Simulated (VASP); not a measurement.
# BiP in VASP: a series of runs

Runs on BiP. Level: PBE. Tasks: single point.

Program: VASP 6.6.1. These are calculated values, not measurements. Logs are shortened: lines on timing, memory, paths and dates and some standing lists are left out, and cuts for length are marked.

## Step 1: The cell of the first run

The cell holds a slab with vacuum, 2 atoms: a = 3.884 Å, b = 3.884 Å, c = 14.400 Å, α = 90.00°, β = 90.00°, γ = 120.00°.

## Step 2: Single point, PBE

Contents of INCAR:

```
ALGO = Normal ; EDIFF = 1E-6
ENCUT = 520 ; GGA = PE
ISIF = 2 ; ISMEAR = -1
LASPH = True ; LCHARG = False
LREAL = False ; LWAVE = False
NBANDS = 17 ; NELM = 80
PREC = Accurate ; SIGMA = 0.05
```

Contents of KPOINTS:

```
k-points
0
Gamma
  7 7 1
```

Contents of POSCAR:

```
BiP
1.0
    3.8837638200      0.0000000000      0.0000000000
   -1.9418819100      3.3634381305      0.0000000000
    0.0000000000      0.0000000000     14.4000000000
P Bi
1 1
Direct
    0.3333333333      0.6666666667      0.5511675223
    0.6666666667      0.3333333333      0.4488324777
```

Potentials or basis: VASP PAW PBE potentials, release 64 (P, Bi_d).

Command:

```console
cat potpaw_PBE.64/P/POTCAR potpaw_PBE.64/Bi_d/POTCAR > POTCAR
mpirun -np 1 vasp_std > vasp.out
```

OUTCAR:

```text
EDIFF = 1E-6
   ENCUT = 520
   GGA = PE
   ISIF = 2
   ISMEAR = -1
   LASPH = True
   LREAL = False
   NELM = 80
   PREC = Accurate

 ion  position               nearest neighbor table
   1  0.333  0.667  0.551-   2 2.68   2 2.68   2 2.68
   2  0.667  0.333  0.449-   1 2.68   1 2.68   1 2.68

  LATTYP: Found a hexagonal cell.
 ALAT       =     3.8837638200
 C/A-ratio  =     3.7077434848

  Lattice vectors:

 A1 = (   3.8837638200,   0.0000000000,   0.0000000000)
 A2 = (  -1.9418819100,   3.3634381305,   0.0000000000)
 A3 = (   0.0000000000,   0.0000000000,  14.4000000000)

Analysis of symmetry for initial positions (statically):
=====================================================================
 Subroutine PRICEL returns:
 Original cell was already a primitive cell.

 Routine SETGRP: Setting up the symmetry group for a
 hexagonal supercell.

 Subroutine GETGRP returns: Found  6 space group operations
 (whereof  6 operations were pure point group operations)
 out of a pool of 24 trial point group operations.

The static configuration has the point symmetry C_3v.

Analysis of symmetry for dynamics (positions and initial velocities):
=====================================================================
 Subroutine PRICEL returns:
 Original cell was already a primitive cell.

 Routine SETGRP: Setting up the symmetry group for a
 hexagonal supercell.

 Subroutine GETGRP returns: Found  6 space group operations
 (whereof  6 operations were pure point group operations)
 out of a pool of 24 trial point group operations.

The dynamic configuration has the point symmetry C_3v.

 Subroutine INISYM returns: Found  6 space group operations
 (whereof  6 operations are pure point group operations),
 and found     1 'primitive' translations

----------------------------------------------------------------------------------------

                                     Primitive cell

  volume of cell :     188.1043

  direct lattice vectors                    reciprocal lattice vectors
     3.883763820  0.000000000  0.000000000     0.257482186  0.148657410  0.000000000
    -1.941881910  3.363438131  0.000000000     0.000000000  0.297314819  0.000000000
     0.000000000  0.000000000 14.400000000     0.000000000  0.000000000  0.069444444

  length of vectors
     3.883763820  3.883763820 14.400000000     0.297314819  0.297314819  0.069444444

  position of ions in fractional coordinates (direct lattice)
     0.333333333  0.666666667  0.551167522
     0.666666667  0.333333333  0.448832478

  ion indices of the primitive-cell ions
   primitive index   ion index
                 1           1
                 2           2

----------------------------------------------------------------------------------------

 KPOINTS: k-points

Automatic generation of k-mesh.
 Grid dimensions read from file:
 generate k-points for:    7    7    1

 Generating k-lattice:

  Cartesian coordinates                     Fractional coordinates (reciprocal lattice)
     0.036783169  0.021236773  0.000000000     0.142857143  0.000000000  0.000000000
     0.000000000  0.042473546  0.000000000     0.000000000  0.142857143  0.000000000
     0.000000000  0.000000000  0.069444444     0.000000000  0.000000000  1.000000000

  Length of vectors
     0.042473546  0.042473546  0.069444444

  Shift w.r.t. Gamma in fractional coordinates (k-lattice)
     0.000000000  0.000000000  0.000000000

 Subroutine IBZKPT returns following result:
 ===========================================

 Found      8 irreducible k-points:

 Following reciprocal coordinates:
            Coordinates               Weight
  0.000000  0.000000  0.000000      1.000000
  0.142857 -0.000000  0.000000      6.000000
  0.285714  0.000000  0.000000      6.000000
  0.428571  0.000000  0.000000      6.000000
  0.142857  0.142857  0.000000      6.000000
  0.285714  0.142857  0.000000     12.000000
  0.428571  0.142857  0.000000      6.000000
  0.285714  0.285714  0.000000      6.000000
   k-points           NKPTS =      8   k-points in BZ     NKDIM =      8   number of bands    NBANDS=     17
   number of dos      NEDOS =    301   number of ions     NIONS =      2
   total plane-waves  NPLWV =  97200
   dimension x,y,z NGX =    30 NGY =   30 NGZ =  108
   dimension x,y,z NGXF=    60 NGYF=   60 NGZF=  216
   ions per type =               1   1
   NGX,Y,Z   is equivalent  to a cutoff of  12.84, 12.84, 12.47 a.u.
   NGXF,Y,Z  is equivalent  to a cutoff of  25.68, 25.68, 24.94 a.u.
 SYSTEM =  unknown system
   PREC   = accura    normal or accurate (medium, high low for compatibility)
   ISTART =      0    job   : 0-new  1-cont  2-samecut
   ICHARG =      2    charge: 1-file 2-atom 10-const
   ISPIN  =      1    spin polarized calculation?
   LNONCOLLINEAR =      F non collinear calculations
   LSORBIT =      F    spin-orbit coupling
   LASPH  =      T    aspherical Exc in radial PAW
   ENCUT  =  520.0 eV  38.22 Ry    6.18 a.u.   7.22  7.22 26.77*2*pi/ulx,y,z
   NELM   =     80;   NELMIN=  2; NELMDL= -5     # of ELM steps
   EDIFF  = 0.1E-05   stopping-criterion for ELM
   LREAL  =      F    real-space projection
   EDIFFG = 0.1E-04   stopping-criterion for IOM
   NSW    =      0    number of steps for IOM
   IBRION =     -1    ionic relax: 0-MD 1-quasi-New 2-CG
   NFREE  =      0    steps in history (QN), initial steepest desc. (CG)
   ISIF   =      2    stress and relaxation
   ISYM   =      2    0-nonsym 1-usesym 2-fastsym
   POTIM  = 0.5000    time-step for ionic-motion
   TEBEG  =    0.0;   TEEND  =   0.0 temperature during run
   PSTRESS=    0.0 pullay stress
   NELECT =      20.0000    total number of electrons
   NUPDOWN=      -1.0000    fix difference up-down
   EMIN   =  10.00;   EMAX   =-10.00  energy-range for DOS
   EFERMI =   0.00;   METHOD = LEGACY
   ISMEAR =    -1;   SIGMA  =   0.05  broadening in eV -4-tet -1-fermi 0-gaus
   EFERMI_NEDOS =   21; number of points for ismear=-14 and -15
   IALGO  =     38    algorithm
   IMIX   =      4    mixing-type and parameters
     AMIX     =   0.40;   BMIX     =  1.00
     AMIX_MAG =   1.60;   BMIX_MAG =  1.00
  volume/ion in A,a.u.               =      94.05       634.70
  Fermi-wavevector in a.u.,A,eV,Ry     =   0.775566  1.465607  8.183933  0.601502
  Thomas-Fermi vector in A             =   1.877860
   LORBIT       =      0    0 simple, 1 ext, 2 COOP (PROOUT), +10 PAW based schemes
   GGA     = PE    functional components
   LHFCALC =     F    Hartree Fock is set to
   AEXX    =    0.0000 exact exchange contribution
   IVDW    =     0    specifies the selected vdW correction
   LEPSILON=     F    determine dielectric tensor
   LRPA    =     F    only Hartree local field effects (RPA)
 non-spin polarized calculation
  energy-cutoff  :      520.00
  volume of cell :      188.10
 maximum number of plane-waves:      5099
 NGX is ok and might be reduce to    30
   NGX = 15   NGY = 15   NGZ = 53

 number of electron      20.0000009 magnetization

 Free energy of the ion-electron system (eV)
  ---------------------------------------------------
  ext. energy  EPLUGINS =         0.00000000
  ---------------------------------------------------
  free energy    TOTEN  =        -8.79844055 eV

  energy without entropy =       -8.79844049  energy(sigma->0) =       -8.79844052

 E-fermi :  -1.3392     XC(G=0):  -3.6704

 val. band max:       -2.0754477417   @ k =   0.0000   0.0000   0.0000
 cond. band min:      -0.6175487065   @ k =   0.0000   0.0000   0.0000
 fundamental gap:      1.4578990352
 Fermi energy:        -1.3392120737

 k-point     1 :       0.0000    0.0000    0.0000
  band No.  band energies     occupation
      1     -24.2546      2.00000
      2     -24.2546      2.00000
      3     -24.1792      2.00000
      4     -24.1753      2.00000
      5     -24.1753      2.00000
      6     -14.6341      2.00000
      7      -8.9947      2.00000
      8      -2.3993      2.00000
      9      -2.0754      2.00000
     10      -2.0754      2.00000
     11      -0.6175      0.00000
     12       1.5107      0.00000
     13       1.5107      0.00000
     14       2.4188      0.00000
     15       3.0919      0.00000
     16       4.5047      0.00000
     17       5.7405      0.00000

 k-point     2 :       0.1429   -0.0000    0.0000
  band No.  band energies     occupation
      1     -24.2573      2.00000
      2     -24.2446      2.00000
      3     -24.1812      2.00000
      4     -24.1762      2.00000
      5     -24.1723      2.00000
      6     -14.3961      2.00000
      7      -9.0258      2.00000
      8      -3.5588      2.00000
      9      -2.4665      2.00000
     10      -2.3268      2.00000
     11       0.0458      0.00000
     12       1.3264      0.00000
     13       1.8541      0.00000
     14       2.7471      0.00000
     15       3.3521      0.00000
     16       4.7017      0.00000
     17       5.7539      0.00000

 k-point     3 :       0.2857    0.0000    0.0000
  band No.  band energies     occupation
      1     -24.2649      2.00000
      2     -24.2226      2.00000
      3     -24.1929      2.00000
      4     -24.1774      2.00000
      5     -24.1570      2.00000
      6     -13.7149      2.00000
      7      -9.4117      2.00000
      8      -4.9031      2.00000
      9      -3.1271      2.00000
     10      -2.4856      2.00000
     11      -0.4991      0.00000
     12       1.6668      0.00000
     13       2.1994      0.00000
     14       3.3870      0.00000
     15       4.0363      0.00000
     16       4.8795      0.00000
     17       5.9449      0.00000

 k-point     4 :       0.4286    0.0000    0.0000
  band No.  band energies     occupation
      1     -24.2721      2.00000
      2     -24.2071      2.00000
      3     -24.2019      2.00000
      4     -24.1763      2.00000
      5     -24.1440      2.00000
      6     -12.8045      2.00000
      7     -10.3528      2.00000
      8      -5.0988      2.00000
      9      -3.5434      2.00000
     10      -3.1971      2.00000
     11      -0.3014      0.00000
     12       1.1531      0.00000
     13       2.2207      0.00000
     14       3.8569      0.00000
     15       4.8441      0.00000
     16       5.4198      0.00000
     17       6.0869      0.00000

 k-point     5 :       0.1429    0.1429    0.0000
  band No.  band energies     occupation
      1     -24.2592      2.00000
      2     -24.2320      2.00000
      3     -24.1886      2.00000
      4     -24.1784      2.00000
      5     -24.1612      2.00000
      6     -13.9342      2.00000
      7      -9.2309      2.00000
      8      -4.4848      2.00000
      9      -3.4729      2.00000
     10      -2.3049      2.00000
     11       0.2839      0.00000
     12       1.3529      0.00000
     13       2.0251      0.00000
     14       3.2552      0.00000
     15       3.8394      0.00000
     16       4.6414      0.00000
     17       5.7376      0.00000

 k-point     6 :       0.2857    0.1429    0.0000
  band No.  band energies     occupation
      1     -24.2623      2.00000
      2     -24.2175      2.00000
      3     -24.1968      2.00000
      4     -24.1801      2.00000
      5     -24.1478      2.00000
      6     -13.0956      2.00000
      7      -9.9639      2.00000
      8      -4.9843      2.00000
      9      -4.2393      2.00000
     10      -2.7349      2.00000
     11       0.2332      0.00000
     12       1.4304      0.00000
     13       1.8906      0.00000
     14       3.9618      0.00000
     15       4.7378      0.00000
     16       5.0482      0.00000
     17       5.9991      0.00000

 k-point     7 :       0.4286    0.1429    0.0000
  band No.  band energies     occupation
      1     -24.2644      2.00000
      2     -24.2113      2.00000
      3     -24.2000      2.00000
      4     -24.1794      2.00000
      5     -24.1426      2.00000
      6     -12.4231      2.00000
      7     -10.6775      2.00000
      8      -5.1800      2.00000
      9      -4.0507      2.00000
     10      -3.3619      2.00000
     11       0.3424      0.00000
     12       1.3136      0.00000
     13       1.7653      0.00000
     14       4.1151      0.00000
     15       5.6227      0.00000
     16       5.8467      0.00000
     17       6.2734      0.00000

 k-point     8 :       0.2857    0.2857    0.0000
  band No.  band energies     occupation
      1     -24.2517      2.00000
      2     -24.2205      2.00000
      3     -24.1948      2.00000
      4     -24.1858      2.00000
      5     -24.1436      2.00000
      6     -12.2651      2.00000
      7     -10.7392      2.00000
      8      -5.4932      2.00000
      9      -4.1905      2.00000
     10      -3.3079      2.00000
     11       0.0992      0.00000
     12       1.5334      0.00000
     13       2.3050      0.00000
     14       5.0196      0.00000
     15       5.4336      0.00000
     16       5.5784      0.00000
     17       6.1797      0.00000

------------------------ aborting loop because EDIFF is reached ----------------------------------------

  FORCE on cell =-STRESS in cart. coord.  units (eV):
  Direction    XX          YY          ZZ          XY          YZ          ZX
  --------------------------------------------------------------------------------------
  -------------------------------------------------------------------------------------
  Total       -0.0375173     -0.0375173     -0.0367724     -0.0000000     -0.0000000      0.0000000
  in kB       -0.3195530     -0.3195530     -0.3132088     -0.0000000     -0.0000000      0.0000000
  external PRESSURE =      -0.3174382 kB  Pullay stress =       0.0000000 kB

 VOLUME and BASIS-vectors are now :
 -----------------------------------------------------------------------------
  energy-cutoff  :      520.00
  volume of cell :      188.10
      direct lattice vectors                 reciprocal lattice vectors
     3.883763820  0.000000000  0.000000000     0.257482186  0.148657410  0.000000000
    -1.941881910  3.363438131  0.000000000     0.000000000  0.297314819  0.000000000
     0.000000000  0.000000000 14.400000000     0.000000000  0.000000000  0.069444444

 POSITION                                       TOTAL-FORCE (eV/Angst)
 -----------------------------------------------------------------------------------
     -0.00000      2.24229      7.93681        -0.000000     -0.000000     -0.003410
      1.94188      1.12115      6.46319         0.000000      0.000000      0.003410
 -----------------------------------------------------------------------------------
    total drift:                               -0.000000      0.000000      0.000370

  FREE ENERGIE OF THE ION-ELECTRON SYSTEM (eV)
  ---------------------------------------------------
  free  energy   TOTEN  =        -8.7984405482 eV

  energy  without entropy=       -8.7984404923  energy(sigma->0) =       -8.79844052
```

It took 52 s on 1 thread of Intel Xeon 8259CL, shared host; peak memory 0.29 GiB.

Results:

```
Free energy            : -8.7984 eV
Largest force          : 0.003 eV/Å
Band gap on the k mesh : 1.46 eV
```

Forces on the atoms (eV/Å):
```
P    0.000  0.000 -0.003
Bi   0.000  0.000  0.003
```

Levels at points of the mesh, in eV from the valence-band top:
```tsv
k point	band 6	band 7	band 8	band 9	band 10	band 11	band 12	band 13	band 14	band 15
(0.00, 0.00, 0.00)	-12.56	-6.92	-0.32	0.00	0.00	1.46	3.59	3.59	4.49	5.17
```

Caveat: there is no dipole correction, which matters where the two faces differ; spin-orbit coupling is left out, which moves the levels of the heavy elements.

(Continued in part 2 of 2.)
